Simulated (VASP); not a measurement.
OSZICAR of a VASP run on ZrN (rock salt):

File OSZICAR:
```
       N       E                     dE             d eps       ncg     rms          rms(c)
DAV:   1     0.147005020489E+03    0.14701E+03   -0.10893E+04  2496   0.165E+03
DAV:   2    -0.179911054417E+02   -0.16500E+03   -0.15674E+03  2936   0.403E+02
DAV:   3    -0.252315556898E+02   -0.72405E+01   -0.71413E+01  3368   0.799E+01
DAV:   4    -0.255266302625E+02   -0.29507E+00   -0.29492E+00  3380   0.151E+01
DAV:   5    -0.255328675259E+02   -0.62373E-02   -0.62370E-02  3368   0.197E+00    0.317E+01
DAV:   6    -0.221664067971E+02    0.33665E+01   -0.16463E+01  2788   0.356E+01    0.142E+01
DAV:   7    -0.220940974002E+02    0.72309E-01   -0.76398E-01  3240   0.799E+00    0.939E+00
DAV:   8    -0.220773958900E+02    0.16702E-01   -0.11351E-01  2884   0.337E+00    0.129E+00
DAV:   9    -0.220749576697E+02    0.24382E-02   -0.22908E-02  3116   0.113E+00    0.420E-01
DAV:  10    -0.220749239527E+02    0.33717E-04   -0.25837E-03  2856   0.627E-01    0.229E-01
DAV:  11    -0.220749045733E+02    0.19379E-04   -0.18329E-04  2848   0.182E-01    0.514E-02
DAV:  12    -0.220749006533E+02    0.39199E-05   -0.74528E-06  3304   0.330E-02    0.755E-03
DAV:  13    -0.220749005856E+02    0.67700E-07   -0.38704E-07  1544   0.804E-03
   1 F= -.16304740E+02 E0= -.16304436E+02  d E =-.163047E+02
```

Question: Which electronic solver shows in the log?

Answer: It is blocked Davidson (ALGO = Normal, or the opening steps of other solvers). The INCAR had ALGO = Normal.

Question: Can the final energy be trusted as converged?

Answer: The run converged. It stopped with EDIFF = 1E-6, NELM = 100, NSW = 40 and EDIFFG = -0.02 after 1 ionic step (LDA (Ceperley-Alder, Perdew-Zunger), plane waves, VASP's LDA PAW potentials (set 64)).

The compound is ZrN in the rock salt structure. This run itself relaxes the cell under an external pressure of 45 GPa (PSTRESS = 450), so F and E0 on the last line are enthalpies that include the PV term, while the DAV lines give the energy without it. The electron count is odd and the run is not spin-polarised, which forces a metal.
